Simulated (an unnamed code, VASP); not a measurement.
Two plane-wave programs on MgTi2

INCAR

```
ALGO = Normal
EDIFF = 1E-6
EDIFFG = -0.01
ENCUT = 600
GGA = CA
IBRION = 2
ISIF = 3
ISMEAR = -1
LASPH = True
LCHARG = False
LREAL = False
LWAVE = False
NELM = 80
NSW = 60
PREC = Accurate
PSTRESS = 0
SIGMA = 0.05
```

File KPOINTS:

```
k-points
0
Gamma
  7 7 9
```

File POSCAR:

```
MgTi2
1.0
    4.7462400000      0.0000000000      0.0000000000
   -2.3731200000      4.1103700000      0.0000000000
    0.0000000000      0.0000000000      2.8144500000
Mg Ti
1 2
Direct
    0.0000000000      0.0000000000      0.0000000000
    0.3333300000      0.6666700000      0.5000000000
    0.6666700000      0.3333300000      0.5000000000
```

The input input.yaml:

```yaml
crystal:
  lattice:
    - [4.74624, 0.0, 0.0]
    - [-2.37312, 4.11037, 0.0]
    - [0.0, 0.0, 2.81445]
  atoms:
    - { symbol: Mg, position: [0.0, 0.0, 0.0] }
    - { symbol: Ti, position: [0.33333, 0.66667, 0.5] }
    - { symbol: Ti, position: [0.66667, 0.33333, 0.5] }
hamiltonian:
  xc: lda
  pseudopotentials: { kind: paw }
kpoints:
  mp_grid: { grid: [7, 7, 9] }
scf:
  occupations: { method: fermi_dirac, width: 0.05 }
output:
  forces: true
  stress: true
  eigenvalues: true
relax:
  f_tol: 0.01
  max_steps: 40
  cell: { stress_tol: 0.05 }
```

The cell was built by a generator and needn't be a form met in nature.

Alike in both runs: task relaxation of cell and atoms; functional LDA; k mesh 7 × 7 × 9; occupations fermi-dirac, width 0.05 eV; no spin polarisation.

|  | VASP | unnamed code |
| --- | --- | --- |
| version | VASP 6.6.1 | unnamed code |
| potentials or method | VASP PAW LDA potentials, release 64 (Mg, Ti_sv) | unnamed-code PAW |
| plane-wave cutoff (eV) | 600 | 420 |
| valence electrons in the cell | 26 | 34 |

VASP gave:

```
gap on the k mesh at the Fermi level, each at its own relaxed structure (eV) : none
relaxed volume (Å³/atom)                                                     : 16.84
relaxed cell length with the largest relative difference (Å)                 : 4.611
energy change over the relaxation (meV/atom)                                 : -31
```

Question: Estimate the unnamed code's values.

Answer: gap on the k mesh at the Fermi level, each at its own relaxed structure (eV): none; relaxed volume (Å³/atom): 16.90; relaxed cell length with the largest relative difference (Å): 4.619; energy change over the relaxation (meV/atom): -29.

A gap of «none» marks a metal or a gap that the smearing closes. The two sets of potentials don't hold the same shells in valence.

Caveats: the plane-wave basis is chosen anew once the cell has moved, so the energies of steps on either side of that aren't comparable (unnamed code); the PAW data sets come from PBE, with cores solved anew for the run's functional, which leaves a small shift of forces and pressure (unnamed code).

Cost of the runs:

|  | VASP | unnamed code |
| --- | --- | --- |
| wall time | not given | 7.8 s |
| run on | 1 core | 2 threads |
| processor | Intel Xeon Platinum 8559C (Emerald Rapids) | Arm Neoverse V2 |
| launch command | `mpirun -np 1 vasp_std > vasp.out` | `dft run input.yaml --threads 2 --pin off --max-ram 5632MiB --backend cpu --events-out ev --progress --plain --runs-dir out` |

Each run was timed once on a shared host, so it is rough. The unnamed code's time covers its whole relaxation, of 5 steps. The unnamed code was a development build. These times show the scale of the cost.
